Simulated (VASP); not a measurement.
All values below come from PBEsol GGA, VASP's PBE PAW potentials (set 64) (plane waves; VASP).

VASP input:

File POSCAR:
```
MgO
1
    2.8876124000     0.0000000000     0.0000000000
    0.0000000000     2.8876124000     0.0000000000
    0.0000000000     0.0000000000     4.3110400000
Mg O
2 2
Direct
  0.0000000000   0.0000000000   0.0000000000
  0.5000000000   0.5000000000   0.5000000000
  0.0000000000   0.0000000000   0.5000000000
  0.5000000000   0.5000000000   0.0000000000
```

**INCAR**
```
! general
SYSTEM              = MgO
PREC                = Accurate
ENCUT               = 620
LREAL               = .FALSE.
LASPH               = .TRUE.

! electronic loop
EDIFF               = 1E-6
NELM                = 100
ALGO                = Normal

! smearing
ISMEAR              = 0
SIGMA               = 0.05

! functional
GGA                 = PS

! ions
IBRION              = 2
NSW                 = 30
ISIF                = 3
EDIFFG              = -0.01

! output
LWAVE               = .FALSE.
LCHARG              = .FALSE.

! other
LATTICE_CONSTRAINTS = .FALSE. .FALSE. .TRUE.
```

### KPOINTS
```
Automatic mesh
0
Gamma
7 7 5
0 0 0
```

POTCAR, in this order: Mg O (PBE.64 set). Program: vasp_std.

Output of the run:

### OSZICAR
```
       N       E                     dE             d eps       ncg     rms          rms(c)
DAV:   1     0.828350381506E+02    0.82835E+02   -0.92435E+03   736   0.141E+03
DAV:   2    -0.230060023537E+02   -0.10584E+03   -0.97817E+02   940   0.261E+02
DAV:   3    -0.277513741246E+02   -0.47454E+01   -0.47241E+01   916   0.603E+01
DAV:   4    -0.277753947859E+02   -0.24021E-01   -0.24017E-01   784   0.496E+00
DAV:   5    -0.277755099242E+02   -0.11514E-03   -0.11514E-03   864   0.339E-01    0.954E+00
DAV:   6    -0.250171090469E+02    0.27584E+01   -0.94811E+00   792   0.278E+01    0.302E+00
DAV:   7    -0.249785907082E+02    0.38518E-01   -0.15281E-01   776   0.400E+00    0.188E+00
DAV:   8    -0.249527225957E+02    0.25868E-01   -0.48067E-02   752   0.325E+00    0.333E-01
DAV:   9    -0.249513161815E+02    0.14064E-02   -0.54776E-03   852   0.750E-01    0.755E-02
DAV:  10    -0.249513968025E+02   -0.80621E-04   -0.18045E-04   784   0.147E-01    0.125E-02
DAV:  11    -0.249513967075E+02    0.95036E-07   -0.48961E-06   860   0.242E-02
   1 F= -.24951397E+02 E0= -.24951397E+02  d E =-.249514E+02
       N       E                     dE             d eps       ncg     rms          rms(c)
DAV:   1    -0.249541770504E+02   -0.27802E-02   -0.74326E-02   720   0.280E+00    0.321E-01
DAV:   2    -0.249522962557E+02    0.18808E-02   -0.46749E-03   764   0.664E-01    0.972E-02
DAV:   3    -0.249521508775E+02    0.14538E-03   -0.18969E-04   796   0.132E-01    0.468E-02
DAV:   4    -0.249520956448E+02    0.55233E-04   -0.62339E-05   836   0.856E-02    0.679E-03
DAV:   5    -0.249520953012E+02    0.34361E-06   -0.50387E-06   756   0.213E-02
   2 F= -.24952095E+02 E0= -.24952095E+02  d E =-.698594E-03
       N       E                     dE             d eps       ncg     rms          rms(c)
DAV:   1    -0.249524846294E+02   -0.38898E-03   -0.11998E-02   720   0.112E+00    0.128E-01
DAV:   2    -0.249521867327E+02    0.29790E-03   -0.73521E-04   764   0.264E-01    0.391E-02
DAV:   3    -0.249521633040E+02    0.23429E-04   -0.30460E-05   804   0.530E-02    0.187E-02
DAV:   4    -0.249521545997E+02    0.87043E-05   -0.99591E-06   832   0.342E-02    0.273E-03
DAV:   5    -0.249521545749E+02    0.24830E-07   -0.77872E-07   376   0.860E-03
   3 F= -.24952155E+02 E0= -.24952155E+02  d E =-.757867E-03
```

OUTCAR:
```
------------------------ aborting loop because EDIFF is reached ----------------------------------------
  FORCE on cell =-STRESS in cart. coord.  units (eV):
  Direction    XX          YY          ZZ          XY          YZ          ZX
  --------------------------------------------------------------------------------------
  Total        2.6810854      2.6810854      0.0046548      0.0000000      0.0000000      0.0000000
  in kB      120.1159711    120.1159711      0.2085405      0.0000000      0.0000000      0.0000000
  external PRESSURE =      80.1468276 kB  Pullay stress =       0.0000000 kB
  volume of cell :       35.76
      direct lattice vectors                 reciprocal lattice vectors
     2.887612400  0.000000000  0.000000000     0.346306866  0.000000000  0.000000000
     0.000000000  2.887612400  0.000000000     0.000000000  0.346306866  0.000000000
     0.000000000  0.000000000  4.288867992     0.000000000  0.000000000  0.233161758
  FREE ENERGIE OF THE ION-ELECTRON SYSTEM (eV)
  ---------------------------------------------------
  free  energy   TOTEN  =       -24.9521545749 eV

  energy  without entropy=      -24.9521545749  energy(sigma->0) =      -24.95215457

 reached required accuracy - stopping structural energy minimisation
```
(Selected blocks of OUTCAR.)

CONTCAR:
```
MgO
   1.00000000000000
     2.8876124000000001    0.0000000000000000    0.0000000000000000
     0.0000000000000000    2.8876124000000001    0.0000000000000000
     0.0000000000000000    0.0000000000000000    4.2888679922914674
  Mg              O
     2     2
Direct
     0.0000000000000000    0.0000000000000000    0.0000000000000000
     0.5000000000000000    0.5000000000000000    0.5000000000000000
     0.0000000000000000    0.0000000000000000    0.5000000000000000
     0.5000000000000000    0.5000000000000000    0.0000000000000000
```

The compound is MgO in the rock salt structure. This cell is a film held at an in-plane strain of -3 % and -3 %. Symmetry was kept, so distortions that lower it aren't found.
